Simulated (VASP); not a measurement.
Here is a VASP 6.6.1 calculation.

INCAR

```
PREC = Accurate ; ENCUT = 520
EDIFF = 1E-7 ; ISMEAR = -1
SIGMA = 0.05 ; LREAL = False
LASPH = True ; NELM = 100
ALGO = Normal ; ISIF = 2
LWAVE = False ; LCHARG = True
GGA = PS ; LELF = True
LVHAR = True ; NBANDS = 19
```

The input KPOINTS:

```
regular mesh
0
Gamma
  11 11 11
```

POSCAR

```
HfRu
1.0
    3.2330000000      0.0000000000      0.0000000000
    0.0000000000      3.2330000000      0.0000000000
    0.0000000000      0.0000000000      3.2330000000
Hf Ru
1 1
Direct
    0.0000000000      0.0000000000      0.0000000000
    0.5000000000      0.5000000000      0.5000000000
```

Potentials or basis: VASP PAW PBE potentials, release 64 (Hf_pv, Ru_pv).

Launch:

```console
$ cat potpaw_PBE.64/Hf_pv/POTCAR potpaw_PBE.64/Ru_pv/POTCAR > POTCAR
$ mpirun -np 1 vasp_std > vasp.out
```

Task: Predict the pressure.

Result: -5.5 GPa.

Task: Estimate the band gap on the k mesh.

Result: Zero (bands 12 and 13 overlap by 1.24 eV).

Caveat: the cell stands under tension; the PAW data sets were made with another functional, which shifts forces and pressure a little; spin-orbit coupling is left out, which moves the levels of the heavy elements.

The PBEsol single point behind this (2 atoms in its input) took 37 s of wall time on one MPI rank of Intel Xeon 8259CL. The host was shared with other jobs.
